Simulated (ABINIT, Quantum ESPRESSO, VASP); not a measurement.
Code comparison for CaBr₂ (Pnnm, 6 atoms in the cell)

Self-consistent single point.

```xyz
6
Lattice="6.6550 0.0000 0.0000 0.0000 6.9055 0.0000 0.0000 0.0000 4.3658" Properties=species:S:1:pos:R:3 pbc="T T T"
Ca     0.0000     0.0000     0.0000
Ca     3.3275     3.4528     2.1829
Br     1.8331     2.2614     0.0000
Br     4.8219     4.6442     0.0000
Br     5.1606     1.1914     2.1829
Br     1.4944     5.7141     2.1829
```

All programs got the same cell, k-point mesh and kind of occupations (in VASP's words: KPOINTS grid = 2 2 3; KPOINTS shift = 0 0 0; ISMEAR = 0; SIGMA = 0.01 eV); potentials, basis and cutoffs are each program's usual ones.

```
code                                                                                       model  pressure (GPa)  largest force (eV/Å)  gap on the mesh (eV)  cutoff
----------------  ------------------------------------------------------------------------------  --------------  --------------------  --------------------  ------
VASP                                                  PBEsol, VASP's PBE PAW potentials (set 64)           -0.89                 0.051                 4.458  300 eV
ABINIT            PBEsol, norm-conserving pseudopotentials (PseudoDojo nc-sr-04 PBEsol standard)           -0.96                 0.058                 4.457   68 Ry
Quantum ESPRESSO                            PBEsol, GBRV 1.5 ultrasoft (PBESOL) pseudopotentials           -0.95                 0.058                 4.457   40 Ry
```

Gaps are read on the mesh.

The spread over the programs that give each value: pressure within 0.07 GPa.

The starting cell comes from a database of computed structures (which also holds hypothetical and non-ambient phases and stackings), without a prior relaxation at this level.

Why do the programs differ, and what cannot be compared?

Differences of this kind can come from the potentials, where these differ, and from what each basis and cutoff leave unconverged. The zero of total energies and Fermi levels follows the potentials and each program's conventions, so they are not compared here.

VASP's run is marked for a possible Pulay error in its stress at this cutoff; no cutoff test was made.

VASP ran the fixed occupations as a Gaussian smearing of 0.01 eV.

Left out of this page: unnamed code, CP2K, Elk, FLEUR and SIESTA (not drawn, or without a comparable value); GPAW (failed or unconverged).
